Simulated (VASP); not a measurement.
Method: r2SCAN meta-GGA, VASP's PBE PAW potentials (set 64) (plane waves; VASP).

A VASP calculation is set up with these files.

INCAR:
```
# general
SYSTEM   =  Yb
PREC     =  Accurate
ENCUT    =  480   # plane-wave cut-off (eV)
LREAL    =  .FALSE.   # projection in real space or not
LASPH    =  .TRUE.

# electronic loop
EDIFF    =  1E-7   # SCF stop (eV)
NELM     =  100
ALGO     =  Normal   # blocked Davidson
LMAXMIX  =  6   # l cut-off of mixed one-centre charges
LMIXTAU  =  .TRUE.

# smearing
ISMEAR   =  1   # Methfessel-Paxton
SIGMA    =  0.1   # width (eV)

# functional
METAGGA  =  R2SCAN

# ions
ISIF     =  2   # forces and stress, cell fixed

# output
LWAVE    =  .FALSE.
LCHARG   =  .FALSE.
```

**KPOINTS**
```
Automatic mesh
0
Gamma
12 12 12
0 0 0
```

**POSCAR**
```
Yb
1
    0.0000000000     2.6918014043     2.6918014043
    2.6918014043     0.0000000000     2.6918014043
    2.6918014043     2.6918014043    -0.0000000000
Yb
1
Direct
  0.0000000000   0.0000000000   0.0000000000
```

POTCAR, in this order: Yb_2 (PBE.64 set). Program: vasp_std.

What VASP printed:

OUTCAR:
```
 ion  position               nearest neighbor table
   1  0.000  0.000  0.000-
  LATTYP: Found a face centered cubic cell.
 ALAT       =     5.3836028086
 Subroutine PRICEL returns:
 Original cell was already a primitive cell.
 Subroutine GETGRP returns: Found 48 space group operations
The static configuration has the point symmetry O_h .
The dynamic configuration has the point symmetry O_h .
 Subroutine INISYM returns: Found 48 space group operations
 Subroutine IBZKPT returns following result:
 Found     72 irreducible k-points:

 Following reciprocal coordinates:
            Coordinates               Weight
  0.000000  0.000000  0.000000      1.000000
  0.083333  0.000000  0.000000      8.000000
  0.166667  0.000000  0.000000      8.000000
  0.250000  0.000000  0.000000      8.000000
  0.333333  0.000000  0.000000      8.000000
  0.416667  0.000000  0.000000      8.000000
  0.500000  0.000000  0.000000      4.000000
  0.083333  0.083333  0.000000      6.000000
  0.166667  0.083333  0.000000     24.000000
  0.250000  0.083333  0.000000     24.000000
  0.333333  0.083333  0.000000     24.000000
  0.416667  0.083333  0.000000     24.000000
  0.500000  0.083333  0.000000     24.000000
 -0.416667  0.083333  0.000000     24.000000
 -0.333333  0.083333  0.000000     24.000000
 -0.250000  0.083333  0.000000     24.000000
 -0.166667  0.083333  0.000000     24.000000
 -0.083333  0.083333  0.000000     12.000000
  0.166667  0.166667  0.000000      6.000000
  0.250000  0.166667  0.000000     24.000000
  0.333333  0.166667  0.000000     24.000000
  0.416667  0.166667  0.000000     24.000000
  0.500000  0.166667  0.000000     24.000000
 -0.416667  0.166667  0.000000     24.000000
 -0.333333  0.166667  0.000000     24.000000
...
```

File OSZICAR:
```
       N       E                     dE             d eps       ncg     rms          rms(c)
DAV:   1    -0.297352203973E+02   -0.29735E+02   -0.44167E+03  1216   0.859E+02
DAV:   2    -0.335373277028E+02   -0.38021E+01   -0.37659E+01  1368   0.485E+01
DAV:   3    -0.335659108551E+02   -0.28583E-01   -0.28589E-01  1680   0.488E+00
DAV:   4    -0.335659704508E+02   -0.59596E-04   -0.59597E-04  1536   0.175E-01
DAV:   5    -0.335659706171E+02   -0.16629E-06   -0.16646E-06  1608   0.612E-03    0.943E+00
DAV:   6    -0.333444372319E+02    0.22153E+00   -0.37687E-01  1152   0.581E+00    0.533E+00
DAV:   7    -0.335168039657E+02   -0.17237E+00   -0.85175E-02  1152   0.352E+00    0.264E-01
DAV:   8    -0.333735544760E+02    0.14325E+00   -0.51674E-02  1216   0.261E+00    0.919E-02
DAV:   9    -0.334812096514E+02   -0.10766E+00   -0.33963E-02  1232   0.152E+00    0.926E-02
DAV:  10    -0.334811412872E+02    0.68364E-04   -0.11794E-04  1616   0.108E-01    0.958E-02
DAV:  11    -0.334756785497E+02    0.54627E-02   -0.96683E-05  1168   0.113E-01    0.101E-01
DAV:  12    -0.334609935532E+02    0.14685E-01   -0.12644E-03  1152   0.342E-01    0.507E-02
DAV:  13    -0.334547916776E+02    0.62019E-02   -0.26634E-03  1152   0.515E-01    0.117E-01
DAV:  14    -0.334547570257E+02    0.34652E-04   -0.56451E-05  1632   0.775E-02    0.137E-01
DAV:  15    -0.334547570673E+02   -0.41637E-07   -0.59135E-05  1216   0.445E-02    0.126E-01
DAV:  16    -0.334547759702E+02   -0.18903E-04   -0.14136E-05  1216   0.391E-02    0.997E-02
DAV:  17    -0.334548043484E+02   -0.28378E-04   -0.23878E-05  1344   0.487E-02    0.679E-02
DAV:  18    -0.334548038333E+02    0.51509E-06   -0.14189E-05  1208   0.316E-02    0.470E-02
DAV:  19    -0.334548063293E+02   -0.24960E-05   -0.17675E-05  1280   0.383E-02    0.243E-02
DAV:  20    -0.334548035913E+02    0.27381E-05   -0.58221E-06  1368   0.240E-02    0.112E-02
DAV:  21    -0.334548033620E+02    0.22928E-06   -0.16889E-06  1336   0.137E-02    0.325E-03
DAV:  22    -0.334548023056E+02    0.10564E-05   -0.18350E-07  1328   0.538E-03    0.343E-03
DAV:  23    -0.334548031836E+02   -0.87804E-06   -0.77030E-08  1104   0.353E-03    0.177E-03
DAV:  24    -0.334548026804E+02    0.50317E-06   -0.12069E-08   648   0.140E-03    0.988E-04
DAV:  25    -0.334548034449E+02   -0.76444E-06   -0.35749E-08   600   0.213E-03    0.402E-04
DAV:  26    -0.334548030273E+02    0.41756E-06   -0.41893E-09   624   0.908E-04    0.802E-05
DAV:  27    -0.334548031657E+02   -0.13841E-06   -0.11147E-09   592   0.360E-04    0.832E-05
DAV:  28    -0.334548031038E+02    0.61902E-07   -0.33326E-10   624   0.199E-04
   1 F= -.33454803E+02 E0= -.33454869E+02  d E =0.196975E-03
```

File OUTCAR:
```
------------------------ aborting loop because EDIFF is reached ----------------------------------------
  FORCE on cell =-STRESS in cart. coord.  units (eV):
  Direction    XX          YY          ZZ          XY          YZ          ZX
  --------------------------------------------------------------------------------------
  Total       -0.0134626     -0.0134626     -0.0134626      0.0000000      0.0000000      0.0000000
  in kB       -0.5529425     -0.5529425     -0.5529425      0.0000000      0.0000000      0.0000000
  external PRESSURE =      -0.5529425 kB  Pullay stress =       0.0000000 kB
  volume of cell :       39.01
      direct lattice vectors                 reciprocal lattice vectors
     0.000000000  2.691801404  2.691801404    -0.185749216  0.185749216  0.185749216
     2.691801404  0.000000000  2.691801404     0.185749216 -0.185749216  0.185749216
     2.691801404  2.691801404  0.000000000     0.185749216  0.185749216 -0.185749216
 POSITION                                       TOTAL-FORCE (eV/Angst)
 -----------------------------------------------------------------------------------
      0.00000      0.00000      0.00000        -0.000000      0.000000      0.000000
 -----------------------------------------------------------------------------------
    total drift:                               -0.000000     -0.000000     -0.000000
  FREE ENERGIE OF THE ION-ELECTRON SYSTEM (eV)
  ---------------------------------------------------
  free  energy   TOTEN  =       -33.4548031038 eV

  energy  without entropy=      -33.4550000789  energy(sigma->0) =      -33.45486876
```
(Selected blocks of OUTCAR.)

File OUTCAR:
```
 val. band max:        1.3059086579   @ k =  -0.3333   0.4167   0.1667

 cond. band min:       1.3909374573   @ k =  -0.4167   0.2500   0.0000


 Fermi energy:         1.3887340673

 k-point     1 :       0.0000    0.0000    0.0000
  band No.  band energies     occupation
      1     -22.6147      2.00000
      2     -22.6147      2.00000
      3     -22.6147      2.00000
      4      -3.7002      2.00000
      5       4.8748      0.00000
      6       4.8748      0.00000
      7       4.8748      0.00000
      8       6.9928      0.00000

 k-point     2 :       0.0833    0.0000    0.0000
  band No.  band energies     occupation
      1     -22.6344      2.00000
      2     -22.6172      2.00000
      3     -22.6172      2.00000
      4      -3.5438      2.00000
      5       4.6027      0.00000
      6       4.9483      0.00000
      7       4.9483      0.00000
      8       6.8763      0.00000

 k-point     3 :       0.1667    0.0000    0.0000
  band No.  band energies     occupation
      1     -22.6878      2.00000
      2     -22.6242      2.00000
      3     -22.6242      2.00000
      4      -3.0898      2.00000
      5       3.9734      0.00000
      6       5.0862      0.00000
      7       5.0862      0.00000
      8       6.7081      0.00000

 k-point     4 :       0.2500    0.0000    0.0000
  band No.  band energies     occupation
      1     -22.7596      2.00000
      2     -22.6337      2.00000
      3     -22.6336      2.00000
      4      -2.3849      2.00000
      5       3.2445     -0.00000
      6       5.0586      0.00000
      7       5.0586      0.00000
      8       6.8763      0.00000

 k-point     5 :       0.3333    0.0000    0.0000
  band No.  band energies     occupation
      1     -22.8300      2.00000
      2     -22.6431      2.00000
      3     -22.6431      2.00000
      4      -1.5142      2.00000
      5       2.5276     -0.00000
      6       4.8503      0.00000
      7       4.8503      0.00000
...
```

The full 4f shell of divalent Yb, which carries no moment, is frozen in the core of the potential, so the 4f levels are missing from the bands. The run gives a metal: the printed band edges don't mark a gap.

The compound is Yb in the fcc structure. It was relaxed with PBE first, which changed the volume by -5 %.
